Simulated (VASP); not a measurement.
All values below come from PBEsol GGA, VASP's PBE PAW potentials (set 64) (plane waves; VASP 6.6.1).

A VASP calculation is set up with these files.

### INCAR
```
SYSTEM  =  HfS2
PREC  =  Accurate; ENCUT  =  480; LREAL  =  F
LASPH  =  T
EDIFF  =  1E-7; NELM  =  100; ALGO  =  Normal
LMAXMIX  =  6
ISMEAR  =  0; SIGMA  =  0.05
GGA  =  PS
ISIF  =  2
LWAVE  =  F; LCHARG  =  F
```

**POSCAR**
```
HfS2
11.8148960
  0.1518721901  -0.2630503319   0.0000000000
  0.1518721901   0.2630503319   0.0000000000
  0.0000000000   0.0000000000   0.5000000014
Hf S
1 2
Direct
  0.0000000000   0.0000000000   1.0000000000
  0.3751307693   0.7084647693   0.2447732326
  0.6666670000   0.3333330000   0.7552267674
```

KPOINTS:
```
kpoints
0
Gamma
8 8 4
```

POTCAR, in this order: Hf_pv S (PBE.64 set). Program: vasp_std.

The run wrote:

### OUTCAR
```
 ion  position               nearest neighbor table
   1  0.000  0.000  0.000-   2 2.42   3 2.53   3 2.53   3 2.53   2 2.53   2 2.64
   2  0.375  0.708  0.245-   1 2.42   1 2.53   1 2.64
   3  0.667  0.333  0.755-   1 2.53   1 2.53   1 2.53
  LATTYP: Found a hexagonal cell.
 ALAT       =     3.5887080832
 C/A-ratio  =     1.6461210775
 Subroutine PRICEL returns:
 Original cell was already a primitive cell.
 Subroutine GETGRP returns: Found  1 space group operations
The static configuration has the point symmetry C_1 .
The dynamic configuration has the point symmetry C_1 .
 Subroutine INISYM returns: Found  1 space group operations
 Subroutine IBZKPT returns following result:
 Found    132 irreducible k-points:

 Following reciprocal coordinates:
            Coordinates               Weight
  0.000000  0.000000  0.000000      1.000000
  0.125000  0.000000  0.000000      2.000000
  0.000000  0.125000  0.000000      2.000000
 -0.125000  0.125000  0.000000      2.000000
  0.250000  0.000000  0.000000      2.000000
  0.000000  0.250000  0.000000      2.000000
 -0.250000  0.250000  0.000000      2.000000
...
```

**OSZICAR**
```
       N       E                     dE             d eps       ncg     rms          rms(c)
DAV:   1     0.907844703602E+02    0.90784E+02   -0.10732E+04  3968   0.122E+03
DAV:   2    -0.201653280364E+02   -0.11095E+03   -0.10874E+03  5101   0.255E+02
DAV:   3    -0.255585119243E+02   -0.53932E+01   -0.53666E+01  5528   0.507E+01
DAV:   4    -0.256225576039E+02   -0.64046E-01   -0.64026E-01  5262   0.649E+00
DAV:   5    -0.256240261757E+02   -0.14686E-02   -0.14684E-02  5627   0.892E-01    0.533E+01
DAV:   6    -0.241307178866E+02    0.14933E+01   -0.48219E+00  4842   0.112E+01    0.384E+01
DAV:   7    -0.240662549170E+02    0.64463E-01   -0.16771E+00  5402   0.822E+00    0.334E+00
DAV:   8    -0.240103615328E+02    0.55893E-01   -0.26233E-01  4779   0.336E+00    0.194E+00
DAV:   9    -0.240073024019E+02    0.30591E-02   -0.32789E-02  5521   0.114E+00    0.770E-01
DAV:  10    -0.240073287548E+02   -0.26353E-04   -0.27333E-03  5262   0.318E-01    0.336E-01
DAV:  11    -0.240074082522E+02   -0.79497E-04   -0.66837E-04  5255   0.156E-01    0.413E-01
DAV:  12    -0.240073489703E+02    0.59282E-04   -0.23120E-04  4961   0.871E-02    0.584E-02
DAV:  13    -0.240073504780E+02   -0.15078E-05   -0.10879E-05  5620   0.245E-02    0.621E-03
DAV:  14    -0.240073506880E+02   -0.20993E-06   -0.64981E-07  5500   0.548E-03    0.228E-03
DAV:  15    -0.240073506954E+02   -0.74799E-08   -0.57174E-08  4066   0.183E-03
   1 F= -.24007351E+02 E0= -.24007351E+02  d E =-.370268E-20
```

OUTCAR:
```
------------------------ aborting loop because EDIFF is reached ----------------------------------------
  FORCE on cell =-STRESS in cart. coord.  units (eV):
  Direction    XX          YY          ZZ          XY          YZ          ZX
  --------------------------------------------------------------------------------------
  Total        0.1803564      0.0837988      0.3591299     -0.5951214      0.2210013     -1.6856323
  in kB        4.3856627      2.0377073      8.7328353    -14.4713583      5.3740113    -40.9889311
  external PRESSURE =       5.0520685 kB  Pullay stress =       0.0000000 kB
  volume of cell :       65.89
      direct lattice vectors                 reciprocal lattice vectors
     1.794354132 -3.107912315  0.000000000     0.278651795 -0.160879700  0.000000000
     1.794354132  3.107912315  0.000000000     0.278651795  0.160879700  0.000000000
     0.000000000  0.000000000  5.907448017     0.000000000  0.000000000  0.169277833
 POSITION                                       TOTAL-FORCE (eV/Angst)
 -----------------------------------------------------------------------------------
      0.00000      0.00000      0.00000         0.319311     -0.127232     -0.200674
      1.94435      1.03597      1.44599        -0.756476      0.138384      0.211686
      1.79435     -1.03597      4.46146         0.437166     -0.011152     -0.011012
 -----------------------------------------------------------------------------------
    total drift:                                0.000011      0.000030     -0.000008
  FREE ENERGIE OF THE ION-ELECTRON SYSTEM (eV)
  ---------------------------------------------------
  free  energy   TOTEN  =       -24.0073506954 eV

  energy  without entropy=      -24.0073506954  energy(sigma->0) =      -24.00735070
```
(Selected blocks of OUTCAR.)

Without a dispersion term in the relaxation, distances and binding between the weakly bound layers, chains or molecules are unreliable, and so is what depends on them.

The compound is HfS2 in the 1T layered structure. This cell was strained or had an atom moved on purpose.
